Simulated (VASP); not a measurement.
# NiBi in VASP: further runs

Runs on NiBi. Level: PBEsol. Tasks: single point.

Everything below comes from runs of VASP 6.6.1. Logs are shortened: lines on timing, memory, paths and dates and some standing lists are left out, and cuts for length are marked.

## Step 1: The cell of the first run

The structure is cubic, space group F-43m (No. 216). The conventional cell has a = 5.881 Å, b = 5.881 Å, c = 5.881 Å, α = 90.00°, β = 90.00°, γ = 90.00°. Within 3.4 Å of Ni (site symmetry -43m) lie 4 Bi at 2.55 Å. Bi (site symmetry -43m) has 4 Ni at 2.55 Å within 3.4 Å.

## Step 2: Single point, PBEsol, collinear spin, ferromagnetic start (volume scaled by 1.040)

INCAR

```
SYSTEM = NiBi
PREC = Accurate ; ENCUT = 520
EDIFF = 1E-7 ; ISMEAR = 0
SIGMA = 0.05 ; LREAL = .FALSE.
LASPH = .TRUE. ; NELM = 150
ALGO = Normal ; ISIF = 2
LWAVE = .FALSE. ; LCHARG = .FALSE.
ISPIN = 2 ; MAGMOM = 0.05 0
LORBIT = 11 ; LMAXMIX = 4
GGA = PS ; NBANDS = 24
```

KPOINTS

```
regular mesh
0
G
  10 10 10
  0 0 0
```

POSCAR

```
NiBi
1.0
    0.0000000000      2.9403344352      2.9403344352
    2.9403344352      0.0000000000      2.9403344352
    2.9403344352      2.9403344352      0.0000000000
Ni Bi
1 1
Direct
    0.0000000000      0.0000000000      0.0000000000
    0.2500000000      0.2500000000      0.2500000000
```

Potentials or basis: VASP PAW PBE potentials, release 64 (Ni, Bi_d).

On the command line:

```sh
> cat potpaw_PBE.64/Ni/POTCAR potpaw_PBE.64/Bi_d/POTCAR > POTCAR
> mpirun -np 1 vasp_std > vasp.out
```

OUTCAR:

```text
SYSTEM = NiBi
   PREC = Accurate
   ENCUT = 520
   EDIFF = 1E-7
   ISMEAR = 0
   LREAL = .FALSE.
   LASPH = .TRUE.
   NELM = 150
   ISIF = 2
   ISPIN = 2
   LORBIT = 11
   GGA = PS

 ion  position               nearest neighbor table
   1  0.000  0.000  0.000-   2 2.55   2 2.55   2 2.55   2 2.55
   2  0.250  0.250  0.250-   1 2.55   1 2.55   1 2.55   1 2.55

  LATTYP: Found a face centered cubic cell.
 ALAT       =     5.8806688704

  Lattice vectors:

 A1 = (   0.0000000000,   2.9403344352,   2.9403344352)
 A2 = (   2.9403344352,   0.0000000000,   2.9403344352)
 A3 = (   2.9403344352,   2.9403344352,   0.0000000000)

Analysis of symmetry for initial positions (statically):
=====================================================================
 Subroutine PRICEL returns:
 Original cell was already a primitive cell.

 Routine SETGRP: Setting up the symmetry group for a
 face centered cubic supercell.

 Subroutine GETGRP returns: Found 24 space group operations
 (whereof 24 operations were pure point group operations)
 out of a pool of 48 trial point group operations.

The static configuration has the point symmetry T_d .

Analysis of symmetry for dynamics (positions and initial velocities):
=====================================================================
 Subroutine PRICEL returns:
 Original cell was already a primitive cell.

 Routine SETGRP: Setting up the symmetry group for a
 face centered cubic supercell.

 Subroutine GETGRP returns: Found 24 space group operations
 (whereof 24 operations were pure point group operations)
 out of a pool of 48 trial point group operations.

The dynamic configuration has the point symmetry T_d .

Analysis of structural, dynamic, and magnetic symmetry:
=====================================================================
 Subroutine PRICEL returns:
 Original cell was already a primitive cell.

 Routine SETGRP: Setting up the symmetry group for a
 face centered cubic supercell.

 Subroutine GETGRP returns: Found 24 space group operations
 (whereof 24 operations were pure point group operations)
 out of a pool of 48 trial point group operations.

The overall configuration has the point symmetry T_d .

 Subroutine INISYM returns: Found 24 space group operations
 (whereof 24 operations are pure point group operations),
 and found     1 'primitive' translations

----------------------------------------------------------------------------------------

                                     Primitive cell

  volume of cell :      50.8417

  direct lattice vectors                    reciprocal lattice vectors
     0.000000000  2.940334435  2.940334435    -0.170048684  0.170048684  0.170048684
     2.940334435  0.000000000  2.940334435     0.170048684 -0.170048684  0.170048684
     2.940334435  2.940334435  0.000000000     0.170048684  0.170048684 -0.170048684

  length of vectors
     4.158260836  4.158260836  4.158260836     0.294532960  0.294532960  0.294532960

  position of ions in fractional coordinates (direct lattice)
     0.000000000  0.000000000  0.000000000
     0.250000000  0.250000000  0.250000000

  ion indices of the primitive-cell ions
   primitive index   ion index
                 1           1
                 2           2

----------------------------------------------------------------------------------------

 KPOINTS: regular mesh

Automatic generation of k-mesh.
 Grid dimensions read from file:
 generate k-points for:   10   10   10

 Generating k-lattice:

  Cartesian coordinates                     Fractional coordinates (reciprocal lattice)
    -0.017004868  0.017004868  0.017004868     0.100000000  0.000000000  0.000000000
     0.017004868 -0.017004868  0.017004868     0.000000000  0.100000000  0.000000000
     0.017004868  0.017004868 -0.017004868     0.000000000  0.000000000  0.100000000

  Length of vectors
     0.029453296  0.029453296  0.029453296

  Shift w.r.t. Gamma in fractional coordinates (k-lattice)
     0.000000000  0.000000000  0.000000000

 Subroutine IBZKPT returns following result:
 ===========================================

 Found     47 irreducible k-points:

 Following reciprocal coordinates:
            Coordinates               Weight
  0.000000  0.000000  0.000000      1.000000
  0.100000  0.000000  0.000000      8.000000
  0.200000  0.000000  0.000000      8.000000
  0.300000  0.000000  0.000000      8.000000
  0.400000  0.000000  0.000000      8.000000
  0.500000  0.000000  0.000000      4.000000
[... 16 lines left out ...]
  0.300000  0.300000  0.000000      6.000000
  0.400000  0.300000  0.000000     24.000000
 [... further k-points ...]
   k-points           NKPTS =     47   k-points in BZ     NKDIM =     47   number of bands    NBANDS=     24
   number of dos      NEDOS =    301   number of ions     NIONS =      2
   total plane-waves  NPLWV =  32768
   dimension x,y,z NGX =    32 NGY =   32 NGZ =   32
   dimension x,y,z NGXF=    64 NGYF=   64 NGZF=   64
   ions per type =               1   1
   NGX,Y,Z   is equivalent  to a cutoff of  12.79, 12.79, 12.79 a.u.
   NGXF,Y,Z  is equivalent  to a cutoff of  25.59, 25.59, 25.59 a.u.
 SYSTEM =  NiBi
   PREC   = accura    normal or accurate (medium, high low for compatibility)
   ISTART =      0    job   : 0-new  1-cont  2-samecut
   ICHARG =      2    charge: 1-file 2-atom 10-const
   ISPIN  =      2    spin polarized calculation?
   LNONCOLLINEAR =      F non collinear calculations
   LSORBIT =      F    spin-orbit coupling
   LASPH  =      T    aspherical Exc in radial PAW
   ENCUT  =  520.0 eV  38.22 Ry    6.18 a.u.   7.73  7.73  7.73*2*pi/ulx,y,z
   NELM   =    150;   NELMIN=  2; NELMDL= -5     # of ELM steps
   EDIFF  = 0.1E-06   stopping-criterion for ELM
   LREAL  =      F    real-space projection
   EDIFFG = 0.1E-05   stopping-criterion for IOM
   NSW    =      0    number of steps for IOM
   IBRION =     -1    ionic relax: 0-MD 1-quasi-New 2-CG
   NFREE  =      0    steps in history (QN), initial steepest desc. (CG)
   ISIF   =      2    stress and relaxation
   ISYM   =      2    0-nonsym 1-usesym 2-fastsym
   POTIM  = 0.5000    time-step for ionic-motion
   TEBEG  =    0.0;   TEEND  =   0.0 temperature during run
   PSTRESS=    0.0 pullay stress
   NELECT =      25.0000    total number of electrons
   NUPDOWN=      -1.0000    fix difference up-down
   EMIN   =  10.00;   EMAX   =-10.00  energy-range for DOS
   EFERMI =   0.00;   METHOD = LEGACY
   ISMEAR =     0;   SIGMA  =   0.05  broadening in eV -4-tet -1-fermi 0-gaus
   EFERMI_NEDOS =   21; number of points for ismear=-14 and -15
   IALGO  =     38    algorithm
   IMIX   =      4    mixing-type and parameters
     AMIX     =   0.40;   BMIX     =  1.00
     AMIX_MAG =   1.60;   BMIX_MAG =  1.00
  volume/ion in A,a.u.               =      25.42       171.55
  Fermi-wavevector in a.u.,A,eV,Ry     =   1.292155  2.441820 22.717182  1.669666
  Thomas-Fermi vector in A             =   2.423881
   LORBIT       =     11    0 simple, 1 ext, 2 COOP (PROOUT), +10 PAW based schemes
   GGA     = PS    functional components
   LHFCALC =     F    Hartree Fock is set to
   AEXX    =    0.0000 exact exchange contribution
   IVDW    =     0    specifies the selected vdW correction
   LEPSILON=     F    determine dielectric tensor
   LRPA    =     F    only Hartree local field effects (RPA)
 spin polarized calculation
 Gauss-broadening in eV      SIGMA  =   0.05
  energy-cutoff  :      520.00
  volume of cell :       50.84
 maximum number of plane-waves:      1387
   NGX = 15   NGY = 15   NGZ = 15

 number of electron      25.0000009 magnetization       0.0000164

 number of electron      25.0000009 magnetization      -0.0000104

 Free energy of the ion-electron system (eV)
  ---------------------------------------------------
  ext. energy  EPLUGINS =         0.00000000
  ---------------------------------------------------
  free energy    TOTEN  =        -9.49719465 eV

  energy without entropy =       -9.49524099  energy(sigma->0) =       -9.49621782

 E-fermi :   5.4772     XC(G=0): -10.0584

 val. band max:        5.4765370025   @ k =   0.5000   0.4000   0.1000
 cond. band min:       5.4899311809   @ k =   0.3000   0.2000   0.0000
 fundamental gap:      0.0133941783
 Fermi energy:         5.4771570380

 spin component 1

 k-point     1 :       0.0000    0.0000    0.0000
  band No.  band energies     occupation
      1     -16.8715      1.00000
      2     -16.8715      1.00000
      3     -16.8715      1.00000
      4     -16.8165      1.00000
      5     -16.8165      1.00000
      6      -6.4063      1.00000
[... 16 lines left out ...]
     23      18.0114      0.00000
     24      18.0114      0.00000

 k-point     2 :       0.1000    0.0000    0.0000
  band No.  band energies     occupation
      1     -16.8714      1.00000
      2     -16.8701      1.00000
      3     -16.8701      1.00000
      4     -16.8163      1.00000
      5     -16.8163      1.00000
      6      -6.3178      1.00000
[... 16 lines left out ...]
     23      18.8329      0.00000
     24      18.8329      0.00000

 k-point     3 :       0.2000    0.0000    0.0000
  band No.  band energies     occupation
      1     -16.8710      1.00000
      2     -16.8667      1.00000
      3     -16.8667      1.00000
      4     -16.8153      1.00000
      5     -16.8153      1.00000
      6      -6.0684      1.00000
[... 16 lines left out ...]
     23      20.3719      0.00000
     24      20.3719      0.00000
[... 514 lines left out ...]
 k-point    23 :       0.3000    0.3000    0.0000
  band No.  band energies     occupation
      1     -16.8830      1.00000
      2     -16.8517      1.00000
      3     -16.8517      1.00000
      4     -16.8241      1.00000
      5     -16.8051      1.00000
      6      -5.4776      1.00000
[... 16 lines left out ...]
     23      19.2094      0.00000
     24      20.5301      0.00000

 k-point    24 :       0.4000    0.3000    0.0000
  band No.  band energies     occupation
      1     -16.8834      1.00000
      2     -16.8489      1.00000
      3     -16.8482      1.00000
      4     -16.8247      1.00000
      5     -16.8033      1.00000
      6      -5.2080      1.00000
[... 16 lines left out ...]
     23      20.6398      0.00000
     24      21.8311      0.00000

 [... further k-points ...]

 spin component 2

 k-point     1 :       0.0000    0.0000    0.0000
  band No.  band energies     occupation
      1     -16.8715      1.00000
      2     -16.8715      1.00000
      3     -16.8715      1.00000
      4     -16.8165      1.00000
      5     -16.8165      1.00000
      6      -6.4063      1.00000
[... 16 lines left out ...]
     23      18.0114      0.00000
     24      18.0114      0.00000

 k-point     2 :       0.1000    0.0000    0.0000
  band No.  band energies     occupation
      1     -16.8714      1.00000
      2     -16.8701      1.00000
      3     -16.8701      1.00000
      4     -16.8163      1.00000
      5     -16.8163      1.00000
      6      -6.3178      1.00000
[... 16 lines left out ...]
     23      18.8329      0.00000
     24      18.8329      0.00000

 k-point     3 :       0.2000    0.0000    0.0000
  band No.  band energies     occupation
      1     -16.8710      1.00000
      2     -16.8667      1.00000
      3     -16.8667      1.00000
      4     -16.8153      1.00000
      5     -16.8153      1.00000
      6      -6.0684      1.00000
[... 16 lines left out ...]
     23      20.3719      0.00000
     24      20.3719      0.00000
[... 514 lines left out ...]
 k-point    23 :       0.3000    0.3000    0.0000
  band No.  band energies     occupation
      1     -16.8830      1.00000
      2     -16.8517      1.00000
      3     -16.8517      1.00000
      4     -16.8241      1.00000
      5     -16.8051      1.00000
      6      -5.4776      1.00000
[... 16 lines left out ...]
     23      19.2094      0.00000
     24      20.5301      0.00000

 k-point    24 :       0.4000    0.3000    0.0000
  band No.  band energies     occupation
      1     -16.8834      1.00000
      2     -16.8489      1.00000
      3     -16.8482      1.00000
      4     -16.8247      1.00000
      5     -16.8033      1.00000
      6      -5.2080      1.00000
[... 16 lines left out ...]
     23      20.6398      0.00000
     24      21.8311      0.00000

 [... further k-points ...]

------------------------ aborting loop because EDIFF is reached ----------------------------------------

  FORCE on cell =-STRESS in cart. coord.  units (eV):
  Direction    XX          YY          ZZ          XY          YZ          ZX
  --------------------------------------------------------------------------------------
  -------------------------------------------------------------------------------------
  Total       -0.8249407     -0.8249407     -0.8249407     -0.0000000      0.0000000     -0.0000000
  in kB      -25.9963936    -25.9963936    -25.9963936     -0.0000000      0.0000000     -0.0000000
  external PRESSURE =     -25.9963936 kB  Pullay stress =       0.0000000 kB

 VOLUME and BASIS-vectors are now :
 -----------------------------------------------------------------------------
  energy-cutoff  :      520.00
  volume of cell :       50.84
      direct lattice vectors                 reciprocal lattice vectors
     0.000000000  2.940334435  2.940334435    -0.170048684  0.170048684  0.170048684
     2.940334435  0.000000000  2.940334435     0.170048684 -0.170048684  0.170048684
     2.940334435  2.940334435  0.000000000     0.170048684  0.170048684 -0.170048684

 POSITION                                       TOTAL-FORCE (eV/Angst)
 -----------------------------------------------------------------------------------
      0.00000      0.00000      0.00000        -0.000000     -0.000000     -0.000000
      1.47017      1.47017      1.47017         0.000000      0.000000      0.000000
 -----------------------------------------------------------------------------------
    total drift:                                0.000000      0.000000      0.000000

  FREE ENERGIE OF THE ION-ELECTRON SYSTEM (eV)
  ---------------------------------------------------
  free  energy   TOTEN  =        -9.4971946521 eV

  energy  without entropy=       -9.4952409889  energy(sigma->0) =       -9.49621782

 total charge

# of ion       s       p       d       tot
------------------------------------------
    1        0.485   0.319   8.453   9.258
    2        1.463   1.475   9.945  12.884
--------------------------------------------------
tot          1.949   1.795  18.398  22.141

 magnetization (x)

# of ion       s       p       d       tot
------------------------------------------
    1        0.000   0.000   0.000   0.000
    2       -0.000   0.000  -0.000   0.000
--------------------------------------------------
tot          0.000   0.000   0.000   0.000
```

Run time: 71 s. Hardware: 1 thread of AMD EPYC 9R14 (Zen 4), shared host; peak memory 0.23 GiB.

What came out:

```
Free energy                                           : -9.4972 eV
Pressure                                              : -2.6 GPa
Net moment                                            : 0.00 μB per cell
Valence electrons inside the program's atomic spheres : Ni 9.26; Bi 12.88
```

Caveat: the PAW data sets were made with another functional, which shifts forces and pressure a little; spin-orbit coupling is left out, which moves the levels of the heavy elements.

## Step 3: Single point, PBEsol, collinear spin, ferromagnetic start (atom 2 (Bi) moved 0.08 Å along y)

INCAR

```
PREC = Accurate ; ENCUT = 520
EDIFF = 1E-6 ; ISMEAR = 0
SIGMA = 0.05 ; LREAL = F
LASPH = T ; NELM = 150
ALGO = Fast ; ISIF = 2
LWAVE = F ; LCHARG = F
ISPIN = 2 ; MAGMOM = 0.05 0
LORBIT = 11 ; LMAXMIX = 4
GGA = PS ; NBANDS = 24
```

KPOINTS

```
Automatic mesh
0
Gamma
  10 10 10
```

POSCAR

```
NiBi
1.0
    0.0000000000      2.9021439510      2.9021439510
    2.9021439510      0.0000000000      2.9021439510
    2.9021439510      2.9021439510      0.0000000000
Ni Bi
1 1
Direct
    0.0000000000      0.0000000000      0.0000000000
    0.2637829138      0.2362170862      0.2637829138
```

Potentials or basis: VASP PAW PBE potentials, release 64 (Ni, Bi_d).

On the command line:

```sh
> cat potpaw_PBE.64/Ni/POTCAR potpaw_PBE.64/Bi_d/POTCAR > POTCAR
> mpirun -np 1 vasp_std > vasp.out
```

It took 9.3 min on 1 thread of Intel Xeon 8259CL, shared host; peak memory 0.43 GiB.

It converged, with:

- Free energy: -9.4896 eV
- Pressure: 0.2 GPa
- Largest force: 0.590 eV/Å
- Net moment: 0.00 μB per cell
- Valence electrons inside the program's atomic spheres: Ni 9.32; Bi 12.92

Forces in eV/Å, atoms in the order of the input:
```
Ni   0.000  0.590  0.000
Bi   0.000 -0.590  0.000
```

Stress tensor (GPa, compression positive):
```
 0.36  0.00 -2.85
 0.00 -0.06  0.00
-2.85  0.00  0.36
```

Levels at points of the mesh, in eV from the Fermi level:
Spin up:
| k point | band 9 | band 10 | band 11 | band 12 | band 13 | band 14 | band 15 | band 16 |
| --- | --- | --- | --- | --- | --- | --- | --- | --- |
| (0.00, 0.00, 0.00) | -2.37 | -1.44 | -1.43 | 3.56 | 3.60 | 3.64 | 3.90 | 6.53 |
| (0.50, 0.00, 0.00) | -2.24 | -1.48 | -1.41 | -1.39 | 1.73 | 1.95 | 4.39 | 7.09 |
| (0.00, 0.50, 0.00) | -2.37 | -1.45 | -1.39 | -1.31 | 1.82 | 2.05 | 4.32 | 7.05 |
| (0.50, 0.50, 0.00) | -1.93 | -1.58 | -1.42 | -1.18 | -0.40 | -0.39 | 3.69 | 4.45 |
| (0.50, 0.00, 0.50) | -1.82 | -1.58 | -1.43 | -1.19 | -0.45 | -0.36 | 3.69 | 4.46 |
Spin down:
```
           k point  band 10  band 11  band 12  band 13  band 14  band 15
(0.00, 0.00, 0.00)    -1.44    -1.43     3.56     3.60     3.64     3.90
(0.50, 0.00, 0.00)    -1.48    -1.41    -1.39     1.73     1.95     4.39
(0.00, 0.50, 0.00)    -1.45    -1.39    -1.31     1.82     2.05     4.32
(0.50, 0.50, 0.00)    -1.58    -1.42    -1.18    -0.40    -0.39     3.69
(0.50, 0.00, 0.50)    -1.58    -1.43    -1.19    -0.45    -0.36     3.69
```

Caveat: the cell differs from its parent crystal (atom 2 (Bi) moved 0.08 Å along y); the PAW data sets were made with another functional, which shifts forces and pressure a little; spin-orbit coupling is left out, which moves the levels of the heavy elements.
